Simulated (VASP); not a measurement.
A run of VASP 6.6.1 is set up as follows.

File INCAR:

```
AGGAC = 0.0
ALGO = Normal
EDIFF = 1E-7
ENCUT = 520
GGA = RE
ISIF = 2
ISMEAR = -5
LASPH = True
LCHARG = False
LREAL = False
LUSE_VDW = True
LWAVE = False
NBANDS = 16
NELM = 100
PREC = Accurate
SIGMA = 0.2
```

File KPOINTS:

```
k-points
0
Gamma
  9 9 3
```

The input POSCAR:

```
ZrAlCl2
1.0
    3.2963900000      0.0000000000      0.0000000000
   -1.6482000000      2.8547600000      0.0000000000
    0.0000000000      0.0000000000     12.4178200000
Zr Al Cl
1 1 2
Direct
   -0.0254200000     -0.0265690000      0.0101500000
   -0.0000830000      0.0037830000      0.5053040000
    0.3383440000      0.6847360000      0.8652700000
    0.3525350000      0.6783070000      0.1458980000
```

Potentials or basis: VASP PAW PBE potentials, release 64 (Zr_sv, Al, Cl).

The run is started by

```bash
$ cat potpaw_PBE.64/Zr_sv/POTCAR potpaw_PBE.64/Al/POTCAR potpaw_PBE.64/Cl/POTCAR > POTCAR
$ mpirun -np 1 vasp_std > vasp.out
```

Estimate the pressure.

3.3 GPa.

Estimate the largest force.

1.805 eV/Å.

Forces in eV/Å, atoms in the order of the input:
```
Zr   0.721  1.160 -1.181
Al   0.000  0.000  0.002
Cl  -0.124 -0.515 -0.248
Cl  -0.596 -0.645  1.427
```

Caveat: the PAW data sets were made with another functional, which shifts forces and pressure a little.

The vdW-DF single point behind this (4 atoms in its input) needed 5.8 min (wall time) on one MPI rank of Intel Xeon 6975P-C (Granite Rapids). The host was shared with other jobs.
